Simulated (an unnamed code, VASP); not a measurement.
## SnSe (puckered SnSe, 1 layer): VASP beside the unnamed code

One calculation is typed for both programs; each brings its own data sets. How far apart do they land? Of the first pair: The structure shown is the start of the unnamed-code relaxation below; VASP solves that cell, so the two are compared at the walk's first step.

Calculated with the unnamed code; plane waves, with VASP 6.6.1 beside it; PBE.

## (1) Set-up

The cell holds 4 atoms: 2 Sn and 2 Se. Cell: a = 4.400 Å, b = 4.290 Å, c = 24.794 Å, α = 90.0°, β = 90.0°, γ = 90.0°. Vacuum lies along c.

## (2) the unnamed code: relaxation, PBE

The unnamed code runs on its default PAW (the set named soft_2) files.

The two programs are compared at the cell with which this relaxation starts, whose forces are those of its first step.

input.yaml

```yaml
crystal:
  lattice:
    - [4.4, 0.0, 0.0]
    - [0.0, 4.29, 0.0]
    - [0.0, 0.0, 24.7936]
  atoms:
    - { symbol: Sn, position: [0.06, 0.0, 0.4436628807] }
    - { symbol: Se, position: [0.44, 0.5, 0.4476961797] }
    - { symbol: Se, position: [0.94, 0.0, 0.5523038203] }
    - { symbol: Sn, position: [0.56, 0.5, 0.5563371193] }
kpoints:
  mp_grid: { grid: [8, 8, 1] }
hamiltonian:
  xc: pbe
scf:
  occupations: { method: fermi_dirac, width: 0.05 }
  convergence: { dr2_threshold: 1.0e-08 }
efield:
  axis: 3
  dipole_correction: true
  ramp_position: 0.97
  ramp_width: 0.04
relax:
  f_tol: 0.01
  cell: { fix: [c, alpha, beta] }
output:
  write_potential: true
  write_density: true
  volumetric_format: npy
```

Command:

```console
$ dft run input.yaml --threads 4 --pin off --max-ram 8192MiB --backend cpu --events-out ev --progress --plain --runs-dir out
```

Numbers of over 12 decimals in the logs are rounded to 6 here.

The program printed:

```text
Warning: relax.cell: scf.convergence.dr2_threshold = 1e-8 eV is looser than the 4e-10 eV advised for a relaxation that steers and ends on the stress (1e-10 eV for each atom of the cell: 4). What an SCF threshold leaves in a stress goes as its square root, and in the free energy as the threshold itself, and one threshold admits the most on a small cell: [figures from the program's tests cut] Set scf.convergence.dr2_threshold to 4e-10 eV or tighter. The threshold is an SCF's pass mark: one that does not reach it within its budget of iterations ends unconverged, or closes short of it on a stop that the run arms, and scf.convergence.dr2_threshold's page says what that costs each kind of run
Engine: dft, aarch64-unknown-linux-gnu
Pseudopotentials: kind: paw
Pseudopotential: Sn, paw, valence charge 14, recommended cutoff 420 eV (normal), Sn.paw
Pseudopotential: Se, paw, valence charge 16, recommended cutoff 420 eV (normal), Se.paw
Functional definition: PBE
  parameter kappa = 0.804
  parameter beta = 0.066725
  exchange = pbe_x(kappa = kappa, mu = beta*pi^2/3)
  correlation = pbe_c(beta = beta)
Crystal: 4 atoms, lattice volume = 468.004 Å³
Basis set: ecut = 420 eV, 9167 PW (Γ), exchange–correlation on 60×60×360 points (8 copies of the dense FFT grid, shifted against one another)
Bands: 36, of which v1, the nominal top of the filled ones, is band 30 counted from 1 (29 counted from 0)
Symmetry: 2 space group operations
k-points: 25 of 64 (time reversal used)
Non-local potential: Sn, projectors of the file, l = 0: 2, l = 1: 2, l = 2: 2, l = 3: 2
Non-local potential: Se, projectors of the file, l = 0: 2, l = 1: 2, l = 2: 3, l = 3: 1
PAW form: soft (Blöchl's): semilocal exchange-correlation on the pseudo side does not see the compensation charge
PAW one-centre angular grid: Sn, 590 points (default); XC on 64 Gauss nodes
PAW one-centre angular grid: Se, 590 points (default); XC on 64 Gauss nodes
Initial density: superposition of atomic densities (neutral atoms: chi_scale 0, normalization atom), corrected by the library's trained network
Initial wavefunctions: pseudopotential atomic-orbital guess
Functional: x = pbe(κ = 0.804, μ = 0.219515), c = pbe(β = 0.066725)
SCF iter   1: F=—  HF=-22987.985262 eV  |F-HF|=—  |Δ(HF+E_count)|=         —  Δρ=8.96e-4  dr2=6.30e-3  ethr=1.77e-3  p=-0.000 e·Å  D=-1.48e-6 V/Å  ΔV_dip=0.00 eV  dr2_dipole=1.59e-10  V_vac-E_F(+/−)=4.10/4.10 eV  ⟨swp⟩=8.0  Hψ=4141  notcnv=0
efield: sawtooth ramp at fractional position 0.9700 (set: `efield.ramp_position`, or a place that a band, a saddle search or an elastic batch's reference lends), width 0.0400; the density the first Hamiltonian is built on has a dipole p = -0.000 e·Å; the dipole correction subtracts the counter field D = -1.48e-6 V/Å, which shifts the + side's vacuum level by +0.00 eV against the − side's; the planar-averaged density in the ramp window peaks in size at 2.4e-6 e/Å³
preconditioner: auto → Resta (q_TF=auto, 1.937 Å⁻¹)  ε∞=1.8  [insulator: Δε(μ)=1.280 eV  Ē_g=8.505 eV  σ=0.050 eV  W_gap=1.00  n_scr=58 (ndim 8)  ℏωp=7.7 eV  f_vac=0.723  D(μ)=0.00/eV (n_scr^D=0)  ε∞_Penn≈1.8  vacuum switching on, ρ_ref=5.2e-3 e/Å³]
SCF iter   2: F=—  HF=-22987.984987 eV  |F-HF|=—  |Δ(HF+E_count)|=   2.75e-4  Δρ=4.49e-4  dr2=1.47e-3  ethr=1.05e-5  p=0.000 e·Å  D=1.40e-6 V/Å  ΔV_dip=-0.00 eV  dr2_dipole=2.63e-9  V_vac-E_F(+/−)=4.06/4.06 eV  ⟨swp⟩=2.2  Hψ=1650  notcnv=0  defer=15
SCF iter   3: F=—  HF=-22987.985119 eV  |F-HF|=—  |Δ(HF+E_count)|=   1.32e-4  Δρ=1.99e-4  dr2=2.50e-4  ethr=2.44e-6  p=-0.000 e·Å  D=-1.23e-5 V/Å  ΔV_dip=0.00 eV  dr2_dipole=1.09e-8  V_vac-E_F(+/−)=4.02/4.02 eV  ⟨swp⟩=2.0  Hψ=1331  notcnv=0  defer=15
SCF iter   4: F=—  HF=-22987.985307 eV  |F-HF|=—  |Δ(HF+E_count)|=   1.88e-4  Δρ=6.25e-5  dr2=2.95e-5  ethr=4.16e-7  p=0.000 e·Å  D=3.08e-5 V/Å  ΔV_dip=-0.00 eV  dr2_dipole=1.11e-7  V_vac-E_F(+/−)=4.00/4.00 eV  ⟨swp⟩=2.0  Hψ=1399  notcnv=0  defer=15
SCF iter   5: F=—  HF=-22987.985284 eV  |F-HF|=—  |Δ(HF+E_count)|=   2.30e-5  Δρ=2.62e-5  dr2=6.74e-6  ethr=4.92e-8  p=-0.000 e·Å  D=-6.20e-5 V/Å  ΔV_dip=0.00 eV  dr2_dipole=4.04e-7  V_vac-E_F(+/−)=4.00/4.00 eV  ⟨swp⟩=2.0  Hψ=1370  notcnv=0  defer=15
SCF iter   6: F=—  HF=-22987.985267 eV  |F-HF|=—  |Δ(HF+E_count)|=   1.67e-5  Δρ=1.57e-5  dr2=1.21e-5  ethr=1.12e-8  p=0.000 e·Å  D=1.64e-4 V/Å  ΔV_dip=-0.00 eV  dr2_dipole=2.93e-6  V_vac-E_F(+/−)=3.99/4.00 eV  ⟨swp⟩=2.2  Hψ=1286  notcnv=0  defer=16
[...]
efield: sawtooth ramp at fractional position 0.9700 (set: `efield.ramp_position`, or a place that a band, a saddle search or an elastic batch's reference lends), width 0.0400; the density the first Hamiltonian is built on has a dipole p = -0.000 e·Å; the dipole correction subtracts the counter field D = -2.93e-6 V/Å, which shifts the + side's vacuum level by +0.00 eV against the − side's; the planar-averaged density in the ramp window peaks in size at 6.4e-6 e/Å³
eigensolver tolerance schedule: the retry pair's looser diagonalisation over-reported the residual by 876.77 of it (diagonalisation noise at 0.27 of the residual, at the tolerance the schedule requests for it); recorded, not acted on — ethr = c·dr2/N_el stays at c = 1.0e-1
preconditioner: auto → Resta (q_TF=auto, 1.936 Å⁻¹)  ε∞=1.9  [insulator: Δε(μ)=1.129 eV  Ē_g=8.279 eV  σ=0.050 eV  W_gap=1.00  n_scr=54 (ndim 8)  ℏωp=7.7 eV  f_vac=0.725  D(μ)=0.00/eV (n_scr^D=0)  ε∞_Penn≈1.9  vacuum switching on, ρ_ref=5.0e-3 e/Å³]
SCF iter   2: F=—  HF=-22988.157015 eV  |F-HF|=—  |Δ(HF+E_count)|=   1.76e-3  Δρ=3.58e-5  dr2=1.34e-7  ethr=8.48e-10  p=-0.000 e·Å  D=-5.03e-6 V/Å  ΔV_dip=0.00 eV  dr2_dipole=2.10e-10  V_vac-E_F(+/−)=3.88/3.88 eV  ⟨swp⟩=3.0  Hψ=1817  notcnv=0
SCF iter   3: F=—  HF=-22988.158055 eV  |F-HF|=—  |Δ(HF+E_count)|=   1.04e-3  Δρ=3.68e-6  dr2=4.59e-8  ethr=2.24e-10  p=0.000 e·Å  D=3.92e-6 V/Å  ΔV_dip=-0.00 eV  dr2_dipole=7.29e-9  V_vac-E_F(+/−)=3.87/3.87 eV  ⟨swp⟩=3.0  Hψ=1550  notcnv=0
SCF iter   4: F=—  HF=-22988.158088 eV  |F-HF|=—  |Δ(HF+E_count)|=   3.31e-5  Δρ=1.08e-6  dr2=3.51e-8  ethr=7.66e-11  p=-0.000 e·Å  D=-1.19e-5 V/Å  ΔV_dip=0.00 eV  dr2_dipole=8.15e-9  V_vac-E_F(+/−)=3.88/3.87 eV  ⟨swp⟩=3.4  Hψ=1579  notcnv=0
SCF iter   5: F=-22988.158091 eV  HF=-22988.158091 eV  |F-HF|=5.65e-7  |Δ(HF+E_count)|=   2.56e-6  Δρ=4.07e-7  dr2=1.33e-9  ethr=1.67e-11  p=-0.000 e·Å  D=-4.56e-6 V/Å  ΔV_dip=0.00 eV  dr2_dipole=7.35e-11  V_vac-E_F(+/−)=3.88/3.87 eV  ⟨swp⟩=9.3  Hψ=5554  notcnv=0
SCF 7 converged in 5 iterations: F = -22988.158091 eV  dr2 = 1.33e-9
relax step   7: F+E_penalty+E_count = -22988.15809129 eV  Δ(F+E_penalty+E_count) = -4.880e-5 eV  max|allowed force component| = 2.317e-3 eV/Å  Δτ_max = 0.0000 Å  P = +0.008 GPa  Ω = 469.243 Å³  fix = [c, alpha, beta]  reactions: c +0.001 GPa; beta +0.000 GPa/rad  stress off target by 1.92e-2 GPa on what of the cell is left free  SCF on the basis re-selected at this cell (its energy is not comparable with the rows above)  (5 SCF iters)
basis re-selected at this cell: Δ(F+E_penalty+E_count) = -4.880e-5 eV, ΔP = -0.001 GPa vs the last step (what re-selecting the basis moved, of the pressure what is left beyond the Pulay correction that the steps carried, after the strain that the cell walked since its last selection, with what the two solves' SCF thresholds leave and, on support functions, any second-order correction that the steps lacked; it is no m [...]
WARN: The input density's exchange-correlation potential varies sharply where the density is thin. Do not read a vacuum level from v_tot or v_xc, or from such a field of the output density. On a cell that repeats whose density bears no net charge and no dipole along the vacuum's axis use v_es (v_loc + v_h of the components); under efield.dipole_correction with no amplitude use v_es + v_field, which holds any external [...]
SCF converged after 5 iterations
Free energy (F): -22988.158091 eV
Harris-Foulkes:  -22988.158091 eV  (|F-HF|=5.65e-7)
Internal energy: -22988.158090 eV  (E = F + TS)
E sigma→0 (E₀):  -22988.158091 eV
Entropy (-TS):   -0.000001 eV (-0.000 meV/atom)
Fermi energy:    -0.836018 eV
Dipole field:    D = 0.000003 V/Å  (p = 0.000008 e·Å, saw-weighted, corrected)
Work function:   Φ+ = 3.8750 eV   Φ− = 3.8751 eV
Levels:          The Fermi level and band energies are counted from a zero that moves with the ramp; work functions are not
--- Per-component energies (eV) ---
  E_band       = -1553.123180
  E_kinetic    = 605.829754
  E_local      = -52281.047066  (includes V_loc(G=0)·N_el)
  E_nonlocal   = -1257.172968
  E_hartree    = 26014.744204
  E_xc         = -973.943517
  E_vxc        = -387.972757  (∫ρ·V_xc dr)
  E_paw        = -12088.803234  (= ΣΔE_a)
  E_vpaw       = -262.254627  (= ΣTr[D̂ρ^β])
  E_aug_tail   = -0.001194  (compensation charges beyond the density's cutoff)
  E_efield     = 0.000000  (sawtooth field / dipole correction)
  E_vefield    = -0.000044  (∫n·V_field dr)
  E_ewald      = 16992.235930
  E_smearing   = -0.000001  (= −TS)
  E_closure    = -0.000000  (closes the sum)
  Σ components = -22988.158091   (vs F -22988.158091, Δ=0.00e0)
--- Forces (eV/Å), atoms counted from 1 ---
  atom   1  Sn    -0.00231579    -0.00000000    -0.00099737
  atom   2  Se     0.00231704     0.00000000    -0.00048118
  atom   3  Se     0.00231253     0.00000000     0.00038540
  atom   4  Sn    -0.00231545    -0.00000000     0.00109057
  max |Σ_I F_I| component: 2.57e-6 eV/Å
--- Stress (GPa, compression-positive) ---
        0.002704      -0.000000      -0.000002
       -0.000000       0.019243      -0.000000
       -0.000002      -0.000000       0.001388
  P = ⅓ Tr σ = 0.0078 GPa (0.078 kbar)
--- Band table (eV; the first three rows and the last of 25) ---
  k-point 0: bands = [... 26 lower, -4.3427, -3.1801, -3.1683, -1.9462, 0.1777, 1.9003, 2.4139, 2.5561, ... 2 higher]
  k-point 1: bands = [... 26 lower, -4.1537, -3.1699, -2.8242, -1.9977, 0.2282, 1.9325, 2.1291, 2.1869, ... 2 higher]
  k-point 2: bands = [... 26 lower, -3.7669, -3.0176, -2.2029, -2.1729, 0.4313, 0.7315, 1.3321, 1.9072, ... 2 higher]
  k-point 24: bands = [... 26 lower, -4.6404, -4.6404, -3.0738, -3.0738, 1.8918, 1.8919, 3.4509, 3.4509, ... 2 higher]
--- Relaxed structure (6 steps of the walk, 6 accepted, 1 SCFs on fresh bases) ---
  F+E_penalty+E_count = -22988.15809129 eV   max|allowed force component| = 2.317e-3 eV/Å   (the final SCF, on the basis selected at the relaxed cell)
  cell:  # Å, volume = 469.2430 Å³
    - [4.421304, 0.0, 0]
    - [0.0, 4.280631, 0.0]
    - [0, 0.0, 24.7936]
  atoms:
    - { symbol: Sn, position: [0.028901, 0.0, 0.444342] }
    - { symbol: Se, position: [0.471099, 0.5, 0.446252] }
    - { symbol: Se, position: [0.971099, 0.0, 0.553748] }
    - { symbol: Sn, position: [0.528901, 0.5, 0.555658] }
```

Wall time 50 s (4 threads of Arm Neoverse V2, shared host); peak memory 0.9 GiB.

## (3) VASP: single point, PBE, start cell, pair 1

The same cell, functional, mesh and smearing now go to VASP, with its own data sets.

Lines of VASP's logs that name or quote its potential files are left out.

INCAR

```
SYSTEM = SnSe
PREC = Accurate
ENCUT = 400
EDIFF = 1E-06
NELM = 120
ISMEAR = -1
SIGMA = 0.05
LREAL = .FALSE.
ALGO = Normal
GGA = PE
NBANDS = 26
LORBIT = 11
LWAVE = .FALSE.
LCHARG = .FALSE.
ISIF = 2
LDIPOL = .TRUE.
IDIPOL = 3
DIPOL = 0.5 0.5 0.5
LVHAR = .TRUE.
LASPH = .TRUE.
GGA_COMPAT = .FALSE.
EFERMI = MIDGAP
NELMDL = -8
KPAR = 2
```

POSCAR

```
SnSe
1.0
    4.4000000000      0.0000000000      0.0000000000
    0.0000000000      4.2900000000      0.0000000000
    0.0000000000      0.0000000000     24.7936000000
Sn Se
2 2
Direct
    0.0600000000      0.0000000000      0.4436628807
    0.5600000000      0.5000000000      0.5563371193
    0.4400000000      0.5000000000      0.4476961797
    0.9400000000      0.0000000000      0.5523038203
```

KPOINTS

```
Automatic mesh
0
Gamma
8 8 1
0 0 0
```

The projector-augmented-wave data sets are Sn_d and Se (PBE family, release 64).

Command:

```console
$ mpirun -np 2 vasp_std
```

The program printed:

```text
[banner, memory and clock lines left out]
running    2 mpi-ranks, on    1 nodes
 distrk:  each k-point on    1 cores,    2 groups
 distr:  one band on    1 cores,    1 groups

 POSCAR found type information on POSCAR SnSe
 POSCAR found :  2 types and       4 ions
 LDA part: xc-table for (Slater+PW92), standard interpolation
 POSCAR, INCAR and KPOINTS ok, starting setup
 FFT: planning ... GRIDC
 FFT: planning ... GRID_SOFT
 FFT: planning ... GRID
 WAVECAR not read
 entering main loop
       N       E                     dE             d eps       ncg     rms          rms(c)
DAV:   1     0.257038521441E+03    0.25704E+03   -0.15780E+04  1692   0.103E+03
DAV:   2     0.138987517203E+02   -0.24314E+03   -0.23919E+03  1570   0.253E+02
DAV:   3    -0.155246678257E+02   -0.29423E+02   -0.29306E+02  1634   0.105E+02
DAV:   4    -0.165276053748E+02   -0.10029E+01   -0.99871E+00  1552   0.228E+01
DAV:   5    -0.165601186697E+02   -0.32513E-01   -0.32479E-01  1722   0.403E+00
DAV:   6    -0.165614851660E+02   -0.13665E-02   -0.13665E-02  1854   0.748E-01
DAV:   7    -0.165615187980E+02   -0.33632E-04   -0.33632E-04  1918   0.104E-01
DAV:   8    -0.165615193783E+02   -0.58025E-06   -0.58056E-06  1772   0.151E-02    0.487E+00
DAV:   9    -0.161194127605E+02    0.44211E+00   -0.10834E+00  1732   0.534E+00    0.307E+00
DAV:  10    -0.160982944275E+02    0.21118E-01   -0.36623E-01  1662   0.244E+00    0.105E+00
DAV:  11    -0.160897545205E+02    0.85399E-02   -0.48517E-02  1640   0.137E+00    0.267E-01
DAV:  12    -0.160872907216E+02    0.24638E-02   -0.63806E-03  1632   0.486E-01    0.975E-02
DAV:  13    -0.160865900371E+02    0.70068E-03   -0.62960E-04  1686   0.133E-01    0.564E-02
DAV:  14    -0.160857967533E+02    0.79328E-03   -0.13225E-03  1832   0.129E-01    0.467E-02
[...]
DAV:  18    -0.160866089807E+02   -0.28979E-03   -0.25966E-05  1340   0.164E-02    0.494E-03
DAV:  19    -0.160867273798E+02   -0.11840E-03   -0.26489E-06  1364   0.771E-03    0.242E-03
DAV:  20    -0.160868324087E+02   -0.10503E-03   -0.61439E-06  1240   0.608E-03    0.276E-03
DAV:  21    -0.160868717059E+02   -0.39297E-04   -0.17890E-06  1182   0.525E-03    0.664E-04
DAV:  22    -0.160868873846E+02   -0.15679E-04   -0.50619E-07  1140   0.198E-03    0.101E-03
DAV:  23    -0.160868924689E+02   -0.50844E-05   -0.17378E-07  1098   0.138E-03    0.406E-04
DAV:  24    -0.160868955857E+02   -0.31168E-05   -0.14985E-07  1084   0.988E-04    0.164E-04
DAV:  25    -0.160868961463E+02   -0.56061E-06   -0.16113E-08  1104   0.576E-04
   1 F= -.16086896E+02 E0= -.16086896E+02  d E =-.246195E-06
```

Hardware: 2 MPI ranks of AMD EPYC 9R45 (Zen 5), shared host.

(Continued in part 2 of 2.)

[Lines on the potential files, build, host, timing and source positions are cut from VASP's logs without a mark.]

[Logs are printed without paths, hosts, clocks, repeated set-up lines and the standing remarks that a program may print on its own settings, such as how far it seeks lower states.]

[Hosts, paths, dates, database ids (printed as entryN), source tags and the programs' standing remarks are cut or masked in the printed files.]

[VASP runs that did not converge can be left out without a line of their own.]
